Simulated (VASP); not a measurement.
These are vdW-DF-cx, VASP's PBE PAW potentials (set 64) (plane waves; VASP 6.6.1) values and carry that method's errors.

A VASP calculation is set up with these files.

File POSCAR:
```
K2S
5.2174780
  0.0000000000   0.7071068081   0.7071068081
  0.7071068081   0.0000000000   0.7071068081
  0.7071068081   0.7071068081   0.0000000000
K S
2 1
Cartesian
  0.3535534040   0.3535534040   0.3535534040
  1.0606602121   1.0606602121   1.0606602121
  0.7071068081   0.0000000000   0.7071068081
```

### KPOINTS
```
k-points along high-symmetry lines
15
Line-mode
Reciprocal
  0.000000   0.000000   0.000000 ! GAMMA
  0.500000   0.000000   0.500000 ! X

  0.500000   0.000000   0.500000 ! X
  0.625000   0.250000   0.625000 ! U

  0.375000   0.375000   0.750000 ! K
  0.000000   0.000000   0.000000 ! GAMMA

  0.000000   0.000000   0.000000 ! GAMMA
  0.500000   0.500000   0.500000 ! L

  0.500000   0.500000   0.500000 ! L
  0.500000   0.250000   0.750000 ! W

  0.500000   0.250000   0.750000 ! W
  0.500000   0.000000   0.500000 ! X
```

INCAR:
```
! general
SYSTEM    =  K2S
PREC      =  Accurate
ENCUT     =  520   ! plane-wave cut-off (eV)
LREAL     =  F   ! projection in real space or not
LASPH     =  T
ICHARG    =  11

! electronic loop
EDIFF     =  1E-7
NELM      =  100
ALGO      =  Normal   ! blocked Davidson

! smearing
ISMEAR    =  0   ! Gaussian
SIGMA     =  0.05   ! width (eV)

! functional
GGA       =  CX
LUSE_VDW  =  T
AGGAC     =  0.0

! output
LWAVE     =  F
LCHARG    =  F
LORBIT    =  11   ! lm-projected
```

POTCAR, in this order: K_sv S (PBE.64 set). Program: vasp_std. Read from the step before: CHGCAR.

Output

OUTCAR:
```
 ion  position               nearest neighbor table
   1  0.250  0.250  0.250-   3 3.20   3 3.20   3 3.20   3 3.20   2 3.69   2 3.69   2 3.69   2 3.69
                             2 3.69   2 3.69
   2  0.750  0.750  0.750-   3 3.20   3 3.20   3 3.20   3 3.20   1 3.69   1 3.69   1 3.69   1 3.69
                             1 3.69   1 3.69
   3  0.000  0.000  0.000-   2 3.20   2 3.20   2 3.20   1 3.20   2 3.20   1 3.20   1 3.20   1 3.20
  LATTYP: Found a face centered cubic cell.
 ALAT       =     7.3786284296
 Subroutine PRICEL returns:
 Original cell was already a primitive cell.
 Subroutine GETGRP returns: Found 48 space group operations
The static configuration has the point symmetry O_h .
The dynamic configuration has the point symmetry O_h .
 Subroutine INISYM returns: Found 48 space group operations
   k-points           NKPTS =     90   k-points in BZ     NKDIM =     90   number of bands    NBANDS=     16
   number of dos      NEDOS =    301   number of ions     NIONS =      3
   total plane-waves  NPLWV =  64000
   dimension x,y,z NGX =    40 NGY =   40 NGZ =   40
   dimension x,y,z NGXF=    80 NGYF=   80 NGZF=   80
   ions per type =               2   1
   PREC   = accura    normal or accurate (medium, high low for compatibility)
   ISTART =      0    job   : 0-new  1-cont  2-samecut
   ICHARG =     11    charge: 1-file 2-atom 10-const
   ISPIN  =      1    spin polarized calculation?
   LNONCOLLINEAR =      F non collinear calculations
   LSORBIT =      F    spin-orbit coupling
   INIWAV =      1    electr: 0-lowe 1-rand  2-diag
   ENCUT  =  520.0 eV  38.22 Ry    6.18 a.u.   9.70  9.70  9.70*2*pi/ulx,y,z
   NELM   =    100;   NELMIN=  2; NELMDL= -5     # of ELM steps
   EDIFF  = 0.1E-06   stopping-criterion for ELM
   LREAL  =      F    real-space projection
   NLSPLINE    = F    spline interpolate recip. space projectors
   LMAXMIX     =    2 max onsite mixed and CHGCAR
   VOSKOWN=      0    Vosko Wilk Nusair interpolation
   EDIFFG = 0.1E-05   stopping-criterion for IOM
   NSW    =      0    number of steps for IOM
   NBLOCK =      1;   KBLOCK =      1    inner block; outer block
   IBRION =     -1    ionic relax: 0-MD 1-quasi-New 2-CG
   NFREE  =      0    steps in history (QN), initial steepest desc. (CG)
   ISIF   =      2    stress and relaxation
...
```

**OSZICAR**
```
       N       E                     dE             d eps       ncg     rms          rms(c)
DAV:   1     0.161048191168E+03    0.16105E+03   -0.11300E+04  2880   0.130E+03
DAV:   2     0.104731797660E+02   -0.15058E+03   -0.14899E+03  2960   0.346E+02
DAV:   3    -0.314270886066E+01   -0.13616E+02   -0.13493E+02  5376   0.795E+01
DAV:   4    -0.353459903573E+01   -0.39189E+00   -0.39181E+00  4064   0.123E+01
DAV:   5    -0.354996983548E+01   -0.15371E-01   -0.15370E-01  4856   0.156E+00
DAV:   6    -0.355009045728E+01   -0.12062E-03   -0.12062E-03  4128   0.179E-01
DAV:   7    -0.355009374054E+01   -0.32833E-05   -0.32832E-05  5000   0.215E-02
DAV:   8    -0.355009380981E+01   -0.69270E-07   -0.69271E-07  4440   0.361E-03
   1 F= -.35500938E+01 E0= -.35500938E+01  d E =-.234571E-11
```

OUTCAR:
```
 val. band max:       -0.3314174199   @ k =   0.5000   0.0000   0.5000

 cond. band min:       2.0787747181   @ k =   0.0000   0.0000   0.0000



 k-point     1 :       0.0000    0.0000    0.0000
  band No.  band energies     occupation
      1     -29.4312      2.00000
      2     -29.3452      2.00000
      3     -13.0962      2.00000
      4     -13.0962      2.00000
      5     -13.0962      2.00000
      6     -12.8548      2.00000
      7     -12.8548      2.00000
      8     -12.8548      2.00000
      9      -9.9160      2.00000
     10      -0.5402      2.00000
     11      -0.5402      2.00000
     12      -0.5402      2.00000
     13       2.0788      0.00000
     14       5.1799      0.00000
     15       5.1799      0.00000
     16       7.1728      0.00000

 k-point     2 :       0.0357    0.0000    0.0357
  band No.  band energies     occupation
      1     -29.4308      2.00000
      2     -29.3456      2.00000
      3     -13.0970      2.00000
      4     -13.0970      2.00000
      5     -13.0924      2.00000
      6     -12.8611      2.00000
      7     -12.8543      2.00000
      8     -12.8543      2.00000
      9      -9.9123      2.00000
     10      -0.5553      2.00000
     11      -0.5374      2.00000
     12      -0.5374      2.00000
     13       2.1173      0.00000
     14       5.1722      0.00000
     15       5.1902      0.00000
     16       7.1671      0.00000

 k-point     3 :       0.0714    0.0000    0.0714
  band No.  band energies     occupation
      1     -29.4297      2.00000
      2     -29.3466      2.00000
      3     -13.0994      2.00000
      4     -13.0994      2.00000
      5     -13.0812      2.00000
      6     -12.8796      2.00000
      7     -12.8529      2.00000
      8     -12.8529      2.00000
      9      -9.9012      2.00000
     10      -0.5973      2.00000
     11      -0.5293      2.00000
     12      -0.5293      2.00000
     13       2.2289      0.00000
     14       5.1452      0.00000
...
```

The density is held fixed in this step, so its total energy and stress have no physical meaning.

The compound is K2S in the antifluorite structure. It was relaxed first.
